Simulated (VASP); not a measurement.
Input:

```
CELL_PARAMETERS angstrom
      3.48782     0.00000     0.00000
      0.00000     4.93252     0.00000
      0.00000     0.00000    16.22790
ATOMIC_POSITIONS crystal
  Al 0.00000 0.62500 0.38486
  Al 0.00000 0.12500 0.53838
  Al 0.00000 0.62500 0.69189
  Ni 0.50000 0.37500 0.30811
  Ni 0.00000 0.12500 0.38486
  Ni 0.50000 0.87500 0.30811
  Ni 0.50000 0.87500 0.46162
  Ni 0.00000 0.62500 0.53838
  Ni 0.50000 0.37500 0.46162
  Ni 0.50000 0.37500 0.61513
  Ni 0.00000 0.12500 0.69189
  Ni 0.50000 0.87500 0.61513
```

The numbers are results of PBEsol GGA, VASP's PBE PAW potentials (set 64) (plane waves; VASP), not measurements. Run with 300 eV cut-off, 7×5×1 Γ-centred mesh, Gaussian smearing of 0.14 eV, potentials Al Ni.

The cell holds a wide vacuum, so values per volume refer to the whole cell. The run has a spin-polarised start.

Predict the cell moment, energy per atom (σ→0), largest force, band gap (on the k-mesh) with the smallest direct gap where there is one.

```json
{
  "band gap (on the k-mesh)": "none (metal, semimetal or under 0.01 eV)",
  "cell_moment": "2.10 μB",
  "energy per atom (σ→0)": "-5.596 eV/atom",
  "largest_force": "0.635 eV/Å"
}
```

Give the moment on each site (PAW-sphere projection).

```
site  moment (μB)
----  -----------
Al1         -0.01
Al2         -0.01
Al3         -0.01
Ni4          0.35
Ni5          0.28
Ni6          0.35
Ni7          0.24
Ni8          0.19
Ni9          0.24
Ni10         0.16
Ni11         0.20
Ni12         0.16
```

Total energies compare only between runs with the same potentials, cut-off and functional.

The cell is an unrelaxed slab with vacuum, cut from the ordered intermetallic AlNi3, a stable bulk compound. It is slightly strained: its in-plane lattice is a little short against the layer spacing of a cubic crystal, which also affects the moments and forces. One face holds only Ni, the other both Ni and Al. The forces are those of this fixed geometry.
